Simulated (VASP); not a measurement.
Method: PBE GGA, VASP's PBE PAW potentials (set 64) (plane waves; VASP).

VASP ran on this input.

### KPOINTS
```
Automatic mesh
0
G
  1 1 1
0 0 0
```

INCAR:
```
# general
SYSTEM     = Cd31ITe31
PREC       = Normal
ENCUT      = 400
LREAL      = Auto
LASPH      = .TRUE.
ISYM       = 0
NELECT     = 566.0

# electronic loop
EDIFF      = 1E-6
NELM       = 100
NELMIN     = 4
ALGO       = Fast
LMAXMIX    = 4

# smearing
ISMEAR     = 0
SIGMA      = 0.05

# functional
GGA        = PE

# spin
ISPIN      = 2
MAGMOM     = 63*0.0317
NUPDOWN    = 2

# output
LWAVE      = .FALSE.
LCHARG     = .FALSE.
LORBIT     = 11

# other
LHYPERFINE = .TRUE.
```

**POSCAR**
```
Cd31ITe31
1
   13.2498873629     0.0000000000     0.0000000000
    0.0000000000    13.2498873629     0.0000000000
    0.0000000000     0.0000000000    13.2498873629
Cd Te I
31 31 1
Direct
  0.5063556464   0.0047990606   0.0047766105
  0.7425417445   0.2412025585   0.0032976330
  0.7426121396   0.0034361533   0.2410075827
  0.0010705832   0.0013821736   0.0010279356
  0.2553657727   0.2564084771   0.0046266369
  0.4909454261   0.4932580538   0.0039173448
  0.7491981523   0.7500401330   0.0002751134
  0.2550884746   0.0043980670   0.2562239754
  0.7565649676   0.5060661163   0.2412738250
  0.4914014638   0.0036682445   0.4936957469
  0.7567395432   0.2413953883   0.5058769621
  0.7490018104   0.0005347463   0.7497177791
  0.9999880626   0.4986656268   0.0000307433
  0.2508470574   0.7507295576   0.0009558834
  0.0024605071   0.2497289485   0.2497073825
  0.2537515096   0.4930715610   0.2408864198
  0.4997657588   0.7526585127   0.2499898331
  0.9999356364   0.0002463857   0.4989326441
  0.2537150143   0.2409964331   0.4930539451
  0.4919661352   0.5059346905   0.5059743671
  0.7491734702   0.7531503230   0.4990192925
  0.2510000346   0.0012509016   0.7510629525
  0.4997585621   0.2501899541   0.7526340258
  0.7492810469   0.4989432643   0.7530443123
  0.9994441618   0.7498240561   0.2502107090
  0.0030169077   0.4990861913   0.4988997108
  0.2504639091   0.7497918751   0.4992269845
  0.9997086492   0.2505252285   0.7500092563
  0.2503804023   0.4990592171   0.7495820557
  0.5005775395   0.7498088652   0.7497715972
  0.0005803417   0.7504715736   0.7503871242
  0.6131273481   0.1349647657   0.1348730521
  0.8740923473   0.3712361447   0.1225475890
  0.8741323888   0.1225392353   0.3711404093
  0.1272400784   0.1249246084   0.1248513742
  0.3851325910   0.3638214670   0.1345943902
  0.6214974201   0.6245245606   0.1230959873
  0.8745970888   0.8751910648   0.1245329652
  0.3842364852   0.1341674342   0.3636814367
  0.8749733590   0.6249497641   0.3762199387
  0.6216793459   0.1233184267   0.6242975796
  0.8752000484   0.3763728471   0.6249178367
  0.8745804243   0.1247023317   0.8750519556
  0.1247907301   0.6244550506   0.1246686987
  0.3749338783   0.8766904572   0.1246785643
  0.1275320392   0.3744546315   0.3743642768
  0.3730373559   0.6240523712   0.3714360331
  0.6242582608   0.8774308717   0.3746342395
  0.1248518634   0.1247293151   0.6246526309
  0.3729654142   0.3715387820   0.6239038852
  0.6260989788   0.6248013905   0.6248494738
  0.8751288557   0.8750583659   0.6249180098
  0.3750601288   0.1250120190   0.8768661985
  0.6241158198   0.3746762224   0.8774428239
  0.8751277615   0.6249067088   0.8750707975
  0.1251447516   0.8748676655   0.3746515177
  0.1251644140   0.6249002642   0.6247287534
  0.3747099233   0.8750306058   0.6246835742
  0.1253469648   0.3745112272   0.8750276575
  0.3744794188   0.6245155774   0.8747984822
  0.6246971868   0.8752902233   0.8752323828
  0.1250633144   0.8750682412   0.8751135680
  0.6255435837   0.3754950209   0.3756265329
```

POTCAR, in this order: Cd Te I (PBE.64 set). Program: vasp_gam. Read from the step before: WAVECAR.

The run wrote:

OSZICAR:
```
       N       E                     dE             d eps       ncg     rms          rms(c)
DAV:   1    -0.145799786306E+03   -0.14580E+03   -0.10591E-05  1408   0.986E-03    0.578E-03
RMM:   2    -0.145799786049E+03    0.25695E-06   -0.37812E-06  1006   0.382E-03    0.278E-03
RMM:   3    -0.145799785852E+03    0.19684E-06   -0.65094E-07   908   0.121E-03    0.195E-03
RMM:   4    -0.145799785785E+03    0.67732E-07   -0.21618E-07   540   0.633E-04
   1 F= -.14579979E+03 E0= -.14578437E+03  d E =-.308383E-01  mag=     2.0000
```

File OUTCAR:
```
------------------------ aborting loop because EDIFF is reached ----------------------------------------
  FORCE on cell =-STRESS in cart. coord.  units (eV):
  Direction    XX          YY          ZZ          XY          YZ          ZX
  --------------------------------------------------------------------------------------
  Total        5.5273922      5.4979834      5.5003306      0.7161323      0.7975271      0.6901487
  in kB        3.8071002      3.7868443      3.7884610      0.4932502      0.5493125      0.4753535
  external PRESSURE =       3.7941351 kB  Pullay stress =       0.0000000 kB
  volume of cell :     2326.14
      direct lattice vectors                 reciprocal lattice vectors
    13.249887363  0.000000000  0.000000000     0.075472340  0.000000000  0.000000000
     0.000000000 13.249887363  0.000000000     0.000000000  0.075472340  0.000000000
     0.000000000  0.000000000 13.249887363     0.000000000  0.000000000  0.075472340
  FREE ENERGIE OF THE ION-ELECTRON SYSTEM (eV)
  ---------------------------------------------------
  free  energy   TOTEN  =      -145.7997857847 eV

  energy  without entropy=     -145.7689474497  energy(sigma->0) =     -145.78436662

 total charge

# of ion       s       p       d       tot
------------------------------------------
    1        0.464   0.280   9.528  10.273
    2        0.465   0.279   9.529  10.273
    3        0.465   0.279   9.529  10.273
    4        0.463   0.282   9.530  10.275
    5        0.464   0.280   9.529  10.273
    6        0.466   0.280   9.528  10.274
    7        0.463   0.283   9.529  10.275
    8        0.464   0.281   9.528  10.274
    9        0.464   0.264   9.534  10.263
   10        0.465   0.280   9.528  10.273
   11        0.464   0.264   9.534  10.263
   12        0.463   0.283   9.529  10.275
   13        0.463   0.283   9.529  10.276
   14        0.463   0.282   9.530  10.275
   15        0.463   0.282   9.529  10.275
   16        0.465   0.279   9.528  10.273
   17        0.464   0.283   9.529  10.276
   18        0.463   0.283   9.529  10.276
   19        0.466   0.280   9.528  10.274
   20        0.464   0.266   9.534  10.264
   21        0.464   0.282   9.530  10.275
   22        0.463   0.282   9.530  10.274
   23        0.464   0.283   9.529  10.276
   24        0.464   0.281   9.530  10.275
   25        0.463   0.281   9.529  10.274
   26        0.464   0.282   9.530  10.276
   27        0.463   0.283   9.529  10.275
   28        0.463   0.282   9.529  10.274
   29        0.463   0.283   9.529  10.276
   30        0.463   0.281   9.529  10.273
   31        0.464   0.283   9.529  10.276
   32        1.371   1.999   0.017   3.387
   33        1.356   2.036   0.016   3.409
   34        1.356   2.037   0.016   3.409
   35        1.355   2.037   0.016   3.409
   36        1.371   2.001   0.017   3.389
   37        1.356   2.036   0.016   3.408
   38        1.355   2.037   0.017   3.408
   39        1.371   2.001   0.017   3.389
   40        1.355   2.039   0.017   3.410
   41        1.356   2.037   0.016   3.409
   42        1.355   2.038   0.017   3.410
   43        1.355   2.037   0.017   3.408
   44        1.355   2.036   0.017   3.408
   45        1.355   2.038   0.016   3.409
   46        1.355   2.038   0.016   3.409
   47        1.356   2.036   0.016   3.408
   48        1.355   2.038   0.017   3.410
   49        1.355   2.036   0.017   3.408
   50        1.356   2.037   0.016   3.409
   51        1.355   2.038   0.017   3.410
   52        1.355   2.040   0.017   3.412
   53        1.355   2.038   0.016   3.410
   54        1.355   2.038   0.017   3.410
   55        1.355   2.039   0.017   3.411
   56        1.355   2.037   0.017   3.409
   57        1.355   2.040   0.017   3.412
   58        1.355   2.036   0.017   3.408
   59        1.355   2.037   0.017   3.409
   60        1.355   2.036   0.017   3.408
   61        1.355   2.037   0.017   3.409
   62        1.355   2.040   0.017   3.411
   63        1.509   2.773   0.011   4.293
--------------------------------------------------
tot         57.949  74.502 295.942 428.392

 magnetization (x)

# of ion       s       p       d       tot
------------------------------------------
    1        0.008   0.000   0.002   0.010
    2        0.008   0.002   0.003   0.012
    3        0.008   0.002   0.003   0.012
    4        0.010   0.000   0.001   0.011
    5        0.008   0.000   0.002   0.010
    6        0.008   0.002   0.003   0.012
    7        0.011   0.000   0.001   0.012
    8        0.008   0.000   0.002   0.010
    9        0.011   0.000   0.001   0.013
   10        0.008   0.002   0.003   0.012
   11        0.011   0.000   0.001   0.013
   12        0.011   0.000   0.001   0.012
   13        0.010   0.000   0.001   0.012
   14        0.010   0.000   0.001   0.011
   15        0.012   0.001   0.001   0.014
   16        0.008   0.002   0.003   0.012
   17        0.012   0.001   0.001   0.014
   18        0.010   0.000   0.001   0.012
...
```
(Selected blocks of OUTCAR.)

This is a single-point run: the electronic loop converged, and the atoms were not moved. The cell is charged, with a uniform compensating background.  The supercell is sampled at Γ alone, which is coarse: total energies, pressure and levels can be off, energies of defects by several tenths of an eV.

The cell is a supercell with a defect, built from CdTe (zinc blende): I_Te-vac_Cd, charge -1. NUPDOWN = 2 holds it in a triplet. In this charge state the defect's levels are expected to be filled in pairs, so the triplet is an excited state and its energy and moments are not those of the ground state.
